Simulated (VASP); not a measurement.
# SnH4N2F2 (P1) in VASP: notebook

Runs on SnH4N2F2. Level: PBE. Tasks: single point, molecular dynamics.

Everything below comes from runs of VASP 6.6.1. Logs are shortened: lines on timing, memory, paths and dates and some standing lists are left out, and cuts for length are marked.

### Step 1. The cell of the first run

The typed cell holds 9 atoms: a = 3.312 Å, b = 5.675 Å, c = 5.191 Å, α = 74.20°, β = 92.10°, γ = 107.20°.

### Step 2. Single point, PBE

INCAR

```
PREC     = Accurate       # precision mode
ENCUT    = 520            # plane-wave cutoff, eV
EDIFF    = 1E-7           # SCF threshold, eV
ISMEAR   = -1             # smearing method
SIGMA    = 0.05           # smearing width, eV
LREAL    = False          # projectors in reciprocal space
LASPH    = True           # aspherical terms in the spheres
NELM     = 100            # most SCF steps
ALGO     = Normal         # electronic algorithm
ISIF     = 2              # what is computed and relaxed
LWAVE    = False          # write WAVECAR
LCHARG   = False          # write CHGCAR
GGA      = PE             # functional
NELECT   = 43.0         
NBANDS   = 31             # bands
```

KPOINTS

```
regular mesh
0
Gamma
  5 3 3
```

POSCAR

```
SnH4N2F2
1.0
   -0.0065940000      3.3111910000      0.0615010000
    5.4245580000     -1.6664470000     -0.0508400000
    1.4024700000     -0.0946330000     -4.9973260000
Sn F N H
1 2 2 4
Direct
    0.9972361795      0.0021439210      0.0031144707
    0.9542825118      0.7685115968      0.7585601178
    0.1080662678      0.2422814717      0.2615347875
    0.6089362342      0.2028481647      0.7620118012
    0.3901867686      0.7730875970      0.2402799223
    0.5984211738      0.2273286405      0.5468142588
    0.3974883052      0.8032384705      0.4296636410
    0.7078035002      0.3919640854      0.7670918745
    0.2634518537      0.5610882557      0.2864071356
```

Potentials or basis: VASP PAW PBE potentials, release 64 (Sn_d, F, N, H).

On the command line:

```console
cat potpaw_PBE.64/Sn_d/POTCAR potpaw_PBE.64/F/POTCAR potpaw_PBE.64/N/POTCAR potpaw_PBE.64/H/POTCAR > POTCAR
mpirun -np 1 vasp_std > vasp.out
```

OUTCAR:

```text
PREC = Accurate
   ENCUT = 520
   EDIFF = 1E-7
   ISMEAR = -1
   LREAL = False
   LASPH = True
   NELM = 100
   ISIF = 2
   GGA = PE
   NELECT = 43.0

 ion  position               nearest neighbor table
   1  0.997  0.002  0.003-   2 2.04   3 2.11   4 2.12   5 2.22   5 2.24   4 2.24
   2  0.954  0.769  0.759-   1 2.04
   3  0.108  0.242  0.262-   1 2.11
   4  0.609  0.203  0.762-   8 1.03   6 1.09   1 2.12   1 2.24
   5  0.390  0.773  0.240-   7 1.04   9 1.11   1 2.22   1 2.24
   6  0.598  0.227  0.547-   4 1.09
   7  0.397  0.803  0.430-   5 1.04
   8  0.708  0.392  0.767-   4 1.03
   9  0.263  0.561  0.286-   5 1.11

  LATTYP: Found a triclinic cell.
 ALAT       =     6.5662405438
 B/A-ratio  =     1.7069805199
 C/A-ratio  =     0.9220663363
 COS(alpha) =     0.0105804876
 COS(beta)  =     0.6000821309
 COS(gamma) =     0.7805670477

  Lattice vectors:

 A1 = (   4.0220880000,  -1.5718140000,   4.9464860000)
 A2 = (   9.4334580000,   3.3841210000,   5.0186480000)
 A3 = (  -1.3958760000,  -3.2165580000,   4.9358250000)

Analysis of symmetry for initial positions (statically):
=====================================================================
 Subroutine PRICEL returns:
 Original cell was already a primitive cell.

 Routine SETGRP: Setting up the symmetry group for a
 triclinic supercell.

 Subroutine GETGRP returns: Found  1 space group operations
 (whereof  1 operations were pure point group operations)
 out of a pool of  2 trial point group operations.

The static configuration has the point symmetry C_1 .

Analysis of symmetry for dynamics (positions and initial velocities):
=====================================================================
 Subroutine PRICEL returns:
 Original cell was already a primitive cell.

 Routine SETGRP: Setting up the symmetry group for a
 triclinic supercell.

 Subroutine GETGRP returns: Found  1 space group operations
 (whereof  1 operations were pure point group operations)
 out of a pool of  2 trial point group operations.

The dynamic configuration has the point symmetry C_1 .

 Subroutine INISYM returns: Found  1 space group operations
 (whereof  1 operations are pure point group operations),
 and found     1 'primitive' translations

----------------------------------------------------------------------------------------

                                     Primitive cell

  volume of cell :      89.5819

  direct lattice vectors                    reciprocal lattice vectors
    -0.006594000  3.311191000  0.061501000     0.092909035  0.301813016  0.020359021
     5.424558000 -1.666447000 -0.050840000     0.184649812 -0.000594997  0.051832146
     1.402470000 -0.094633000 -4.997326000    -0.000735113  0.003720400 -0.200383774

  length of vectors
     3.311768665  5.674985445  5.191256558     0.316445374  0.191787587  0.200419657

  position of ions in fractional coordinates (direct lattice)
     0.997236179  0.002143921  0.003114471
     0.954282512  0.768511597  0.758560118
     0.108066268  0.242281472  0.261534787
     0.608936234  0.202848165  0.762011801
     0.390186769  0.773087597  0.240279922
     0.598421174  0.227328640  0.546814259
     0.397488305  0.803238470  0.429663641
     0.707803500  0.391964085  0.767091874
     0.263451854  0.561088256  0.286407136

  ion indices of the primitive-cell ions
   primitive index   ion index
                 1           1
                 2           2
                 3           3
                 4           4
                 5           5
                 6           6
                 7           7
                 8           8
                 9           9

----------------------------------------------------------------------------------------

 KPOINTS: regular mesh

Automatic generation of k-mesh.
 Grid dimensions read from file:
 generate k-points for:    5    3    3

 Generating k-lattice:

  Cartesian coordinates                     Fractional coordinates (reciprocal lattice)
     0.018581807  0.060362603  0.004071804     0.200000000 -0.000000000 -0.000000000
     0.061549937 -0.000198332  0.017277382     0.000000000  0.333333333  0.000000000
    -0.000245038  0.001240133 -0.066794591     0.000000000  0.000000000  0.333333333

  Length of vectors
     0.063289075  0.063929196  0.066806552

  Shift w.r.t. Gamma in fractional coordinates (k-lattice)
     0.000000000  0.000000000  0.000000000

 Subroutine IBZKPT returns following result:
 ===========================================

 Found     23 irreducible k-points:

 Following reciprocal coordinates:
            Coordinates               Weight
  0.000000  0.000000  0.000000      1.000000
  0.200000 -0.000000 -0.000000      2.000000
  0.400000 -0.000000  0.000000      2.000000
  0.000000  0.333333 -0.000000      2.000000
  0.200000  0.333333 -0.000000      2.000000
  0.400000  0.333333 -0.000000      2.000000
[... 15 lines left out ...]
 -0.400000 -0.333333  0.333333      2.000000
[... 30 lines left out ...]
   NELECT =      43.0000    total number of electrons
   NUPDOWN=      -1.0000    fix difference up-down
   EMIN   =  10.00;   EMAX   =-10.00  energy-range for DOS
   EFERMI =   0.00;   METHOD = LEGACY
   ISMEAR =    -1;   SIGMA  =   0.05  broadening in eV -4-tet -1-fermi 0-gaus
   EFERMI_NEDOS =   21; number of points for ismear=-14 and -15
   IALGO  =     38    algorithm
   IMIX   =      4    mixing-type and parameters
     AMIX     =   0.40;   BMIX     =  1.00
     AMIX_MAG =   1.60;   BMIX_MAG =  1.00
  volume/ion in A,a.u.               =       9.95        67.17
  Fermi-wavevector in a.u.,A,eV,Ry     =   1.281812  2.422273 22.354933  1.643041
  Thomas-Fermi vector in A             =   2.414160
   LORBIT       =      0    0 simple, 1 ext, 2 COOP (PROOUT), +10 PAW based schemes
   GGA     = PE    functional components
   LHFCALC =     F    Hartree Fock is set to
   AEXX    =    0.0000 exact exchange contribution
   IVDW    =     0    specifies the selected vdW correction
   LEPSILON=     F    determine dielectric tensor
   LRPA    =     F    only Hartree local field effects (RPA)
 non-spin polarized calculation
  energy-cutoff  :      520.00
  volume of cell :       89.58
 maximum number of plane-waves:      2425
 NGX is ok and might be reduce to    28
   NGX = 13   NGY = 21   NGZ = 19

 number of electron      43.0000004 magnetization

 Free energy of the ion-electron system (eV)
  ---------------------------------------------------
  ext. energy  EPLUGINS =         0.00000000
  ---------------------------------------------------
  free energy    TOTEN  =       -40.90308386 eV

  energy without entropy =      -40.88715530  energy(sigma->0) =      -40.89511958

 E-fermi :   5.7500     XC(G=0):  -9.3242

 val. band max:        5.7072577935   @ k =   0.4000  -0.3333   0.3333
 cond. band min:       5.7687148467   @ k =   0.2000   0.3333  -0.0000
 fundamental gap:      0.0614570531
 Fermi energy:         5.7500114908

 k-point     1 :       0.0000    0.0000    0.0000
  band No.  band energies     occupation
      1     -20.8373      2.00000
      2     -20.2961      2.00000
      3     -18.3030      2.00000
      4     -18.1996      2.00000
      5     -18.1761      2.00000
      6     -18.1692      2.00000
[... 23 lines left out ...]
     30      12.7969      0.00000
     31      13.0954      0.00000

 k-point     2 :       0.2000   -0.0000   -0.0000
  band No.  band energies     occupation
      1     -20.8155      2.00000
      2     -20.2779      2.00000
      3     -18.3062      2.00000
      4     -18.2130      2.00000
      5     -18.1923      2.00000
      6     -18.1664      2.00000
[... 23 lines left out ...]
     30      12.7212      0.00000
     31      12.9682      0.00000

 k-point     3 :       0.4000   -0.0000    0.0000
  band No.  band energies     occupation
      1     -20.7801      2.00000
      2     -20.2479      2.00000
      3     -18.4605      2.00000
      4     -18.2374      2.00000
      5     -18.1655      2.00000
      6     -18.0839      2.00000
[... 669 lines left out ...]
     30      12.0898      0.00000
     31      13.0354      0.00000

 k-point    23 :      -0.2000   -0.3333    0.3333
  band No.  band energies     occupation
      1     -20.7735      2.00000
      2     -20.3319      2.00000
      3     -18.3061      2.00000
      4     -18.2104      2.00000
      5     -18.1929      2.00000
      6     -18.1650      2.00000
[... 23 lines left out ...]
     30      12.4349      0.00000
     31      13.9247      0.00000

------------------------ aborting loop because EDIFF is reached ----------------------------------------

  FORCE on cell =-STRESS in cart. coord.  units (eV):
  Direction    XX          YY          ZZ          XY          YZ          ZX
  --------------------------------------------------------------------------------------
  -------------------------------------------------------------------------------------
  Total       11.9936140     16.9016365     11.1364523     -0.6777369     -1.1407949     -1.4973623
  in kB      214.5064647    302.2867243    199.1760786    -12.1213629    -20.4031807    -26.7804097
  external PRESSURE =     238.6564225 kB  Pullay stress =       0.0000000 kB

 VOLUME and BASIS-vectors are now :
 -----------------------------------------------------------------------------
  energy-cutoff  :      520.00
  volume of cell :       89.58
      direct lattice vectors                 reciprocal lattice vectors
    -0.006594000  3.311191000  0.061501000     0.092909035  0.301813016  0.020359021
     5.424558000 -1.666447000 -0.050840000     0.184649812 -0.000594997  0.051832146
     1.402470000 -0.094633000 -4.997326000    -0.000735113  0.003720400 -0.200383774

 POSITION                                       TOTAL-FORCE (eV/Angst)
 -----------------------------------------------------------------------------------
      0.00942      3.29817      0.04566        -0.215472      0.474225     -0.718184
      5.22640      1.80734     -3.77115        -1.231414     -0.112943      0.644020
      1.68035     -0.07067     -1.31265         1.129346     -0.051585     -0.733770
      2.16504      1.60616     -3.78088         1.054200     -0.766977      3.206786
      4.52807     -0.01907     -1.21606        -2.343271     -0.095736     -1.759302
      1.99610      1.55091     -2.70736        -0.025496      0.080049     -1.627799
      4.95718     -0.06306     -2.16356        -0.118578      0.164608      0.541455
      3.19739      1.61789     -3.80980        -0.010306      0.104515     -0.246775
      3.44360     -0.08979     -1.44359         1.760991      0.203844      0.693568
 -----------------------------------------------------------------------------------
    total drift:                                0.000321      0.000748     -0.000301

  FREE ENERGIE OF THE ION-ELECTRON SYSTEM (eV)
  ---------------------------------------------------
  free  energy   TOTEN  =       -40.9030838643 eV

  energy  without entropy=      -40.8871553008  energy(sigma->0) =      -40.89511958
```

Run time: 1.7 min. Hardware: 1 thread of Intel Xeon Platinum 8375C at 2.90GHz (Ice Lake), shared host; peak memory 0.24 GiB.

What came out:

```
Free energy   : -40.9031 eV
Largest force : 3.462 eV/Å
```

Forces on the atoms (eV/Å):
```
Sn  -0.215  0.474 -0.718
F   -1.231 -0.113  0.644
F    1.129 -0.052 -0.734
N    1.054 -0.767  3.207
N   -2.343 -0.096 -1.759
H   -0.025  0.080 -1.628
H   -0.119  0.165  0.541
H   -0.010  0.105 -0.247
H    1.761  0.204  0.694
```

Caveat: the k points lie up to 0.42 Å⁻¹ apart, too coarse for converged energies and pressures of a metal; the cell carries a net charge on a neutralising background, which shifts energy and pressure; the cell is charged against a uniform background, so pressure and absolute levels hang on convention; spin-orbit coupling is left out, which moves the levels of the heavy elements; an odd number of electrons without spin polarisation forces a metal; a magnetic or distorted state may lie lower.

### Step 3. Single point, PBE

INCAR

```
  ALGO = Normal
  EDIFF = 1E-7
  ENCUT = 520
  GGA = PE
  ISIF = 2
  ISMEAR = -1
  LASPH = True
  LCHARG = False
  LREAL = False
  LWAVE = False
  NBANDS = 31
  NELECT = 43.0
  NELM = 100
  PREC = Accurate
  SIGMA = 0.05
```

KPOINTS

```
k-points
0
Gamma
  5 3 3
```

POSCAR

```
SnH4N2F2
1.0
   -0.0065940000      3.3111910000      0.0615010000
    5.4245580000     -1.6664470000     -0.0508400000
    1.4024700000     -0.0946330000     -4.9973260000
Sn F N H
1 2 2 4
Direct
    0.9966760024      0.0025648527      0.0038402885
    0.9568618720      0.7658033388      0.7534342407
    0.1039989191      0.2440761017      0.2626821241
    0.6121949423      0.2039428065      0.7564962039
    0.3931916822      0.7677319581      0.2415240048
    0.5812780676      0.2372987944      0.5592218542
    0.4058221177      0.7911459193      0.4305982054
    0.7238568422      0.4028051288      0.7719597054
    0.2631990828      0.5792235203      0.3170684248
```

Potentials or basis: VASP PAW PBE potentials, release 64 (Sn_d, F, N, H).

On the command line:

```console
cat potpaw_PBE.64/Sn_d/POTCAR potpaw_PBE.64/F/POTCAR potpaw_PBE.64/N/POTCAR potpaw_PBE.64/H/POTCAR > POTCAR
mpirun -np 1 vasp_std > vasp.out
```

Run time: 1.8 min. Hardware: 1 thread of Intel Xeon Platinum 8375C at 2.90GHz (Ice Lake), shared host; peak memory 0.24 GiB.

It converged, with:

```yaml
Free_energy: -40.7698 eV
Largest_force: 3.752 eV/Å
```

Forces in eV/Å, atoms in the order of the input:
```
Sn  -0.388  0.691 -0.524
F   -1.030 -0.113  0.449
F    0.803 -0.061 -0.552
N    3.696 -0.572 -0.305
N    0.617 -0.001 -1.180
H   -0.682 -0.093  1.504
H    1.259  0.202  0.033
H   -1.986  0.008 -0.124
H   -2.289 -0.061  0.699
```

Levels at points of the mesh, in eV from the Fermi level:
| k point | band 18 | band 19 | band 20 | band 21 | band 22 | band 23 | band 24 | band 25 | band 26 | band 27 |
| --- | --- | --- | --- | --- | --- | --- | --- | --- | --- | --- |
| (0.00, 0.00, 0.00) | -6.37 | -6.17 | -5.13 | -4.14 | -1.89 | 1.08 | 2.50 | 2.80 | 4.88 | 6.06 |

Caveat: the k points lie up to 0.42 Å⁻¹ apart, too coarse for converged energies and pressures of a metal; the cell carries a net charge on a neutralising background, which shifts energy and pressure; the cell is charged against a uniform background, so pressure and absolute levels hang on convention; spin-orbit coupling is left out, which moves the levels of the heavy elements; an odd number of electrons without spin polarisation forces a metal; a magnetic or distorted state may lie lower.

### Step 4. Molecular dynamics, PBE

INCAR

```
PREC     = Accurate       # precision mode
ENCUT    = 520            # plane-wave cutoff, eV
EDIFF    = 1E-5           # SCF threshold, eV
ISMEAR   = -1             # smearing method
SIGMA    = 0.05           # smearing width, eV
LREAL    = False          # projectors in reciprocal space
LASPH    = True           # aspherical terms in the spheres
NELM     = 100            # most SCF steps
ALGO     = Normal         # electronic algorithm
ISIF     = 2              # what is computed and relaxed
LWAVE    = False          # write WAVECAR
LCHARG   = False          # write CHGCAR
GGA      = PE             # functional
NBANDS   = 31             # bands
NELECT   = 43.0         
IBRION   = 0              # ionic algorithm
NSW      = 40             # ionic steps
POTIM    = 0.25           # step
TEBEG    = 300.0        
TEEND    = 300.0        
ISYM     = 0            
NELMIN   = 4            
RANDOM_SEED= 853315 0 0   
MDALGO   = 1            
ANDERSEN_PROB= 0.0
```

KPOINTS

```
regular mesh
0
Gamma
  5 3 3
```

POSCAR

```
SnH4N2F2
1.0
   -0.0065940000      3.3111910000      0.0615010000
    5.4245580000     -1.6664470000     -0.0508400000
    1.4024700000     -0.0946330000     -4.9973260000
Sn F N H
1 2 2 4
Direct
    0.9986440000      0.0011230000      0.0020260000
    0.9465680000      0.7706910000      0.7668480000
    0.1177890000      0.2413800000      0.2614660000
    0.5998100000      0.2052250000      0.7621760000
    0.3798890000      0.7751450000      0.2419190000
    0.6275020000      0.1908220000      0.5794420000
    0.3888270000      0.8151440000      0.4202390000
    0.7029040000      0.4053080000      0.7664390000
    0.3142190000      0.6068860000      0.2120720000
```

On the command line:

```console
cat potpaw_PBE.64/Sn_d/POTCAR potpaw_PBE.64/F/POTCAR potpaw_PBE.64/N/POTCAR potpaw_PBE.64/H/POTCAR > POTCAR
mpirun -np 1 vasp_std > vasp.out
```

Run time: 17 min. Hardware: 1 thread of Intel Xeon Platinum 8375C at 2.90GHz (Ice Lake), shared host; peak memory 0.31 GiB.

The path:
```csv
step,potential energy change (eV),largest force (eV/Å),pressure (GPa),volume (Å³),temperature (K)
1,0.0000,3.4855,29.83,89.58,312
2,-0.0334,3.3662,29.65,89.58,344
3,-0.0753,3.1874,29.38,89.58,385
4,-0.1225,2.9564,29.07,89.58,430
5,-0.1716,2.6934,28.73,89.58,477
6,-0.2191,2.4133,28.39,89.58,523
7,-0.2623,2.3636,28.04,89.58,565
8,-0.2986,2.3291,27.70,89.58,600
9,-0.3264,2.2928,27.40,89.58,627
10,-0.3449,2.2548,27.13,89.58,645
11,-0.3541,2.2159,26.89,89.58,653
12,-0.3544,2.1762,26.70,89.58,654
13,-0.3471,2.1436,26.54,89.58,647
14,-0.3341,2.4251,26.41,89.58,634
15,-0.3175,2.7113,26.31,89.58,619
16,-0.2998,2.9750,26.23,89.58,602
17,-0.2833,3.1941,26.16,89.58,586
18,-0.2704,3.3515,26.09,89.58,573
19,-0.2628,3.4356,26.02,89.58,566
20,-0.2615,3.4415,25.95,89.58,565
21,-0.2667,3.3717,25.86,89.58,570
22,-0.2778,3.3171,25.77,89.58,581
23,-0.2936,3.3944,25.68,89.58,596
24,-0.3123,3.4447,25.60,89.58,614
25,-0.3317,3.4667,25.53,89.58,632
26,-0.3499,3.4588,25.47,89.58,650
27,-0.3648,3.4196,25.45,89.58,664
28,-0.3750,3.3477,25.45,89.58,674
29,-0.3793,3.2422,25.49,89.58,678
30,-0.3768,3.1028,25.56,89.58,676
31,-0.3673,2.9305,25.67,89.58,666
32,-0.3510,2.7279,25.81,89.58,651
33,-0.3286,2.7955,25.97,89.58,629
34,-0.3011,3.0019,26.15,89.58,603
35,-0.2704,3.2046,26.33,89.58,573
36,-0.2383,3.3917,26.51,89.58,542
37,-0.2076,3.5523,26.67,89.58,513
38,-0.1807,3.6762,26.80,89.58,487
39,-0.1605,3.7550,26.89,89.58,467
40,-0.1493,3.7826,26.92,89.58,457
```

Caveat: the k points lie up to 0.42 Å⁻¹ apart; the cell carries a net charge on a neutralising background, which shifts energy and pressure; the cell is charged against a uniform background, so pressure and absolute levels hang on convention; spin-orbit coupling is left out, which moves the levels of the heavy elements.
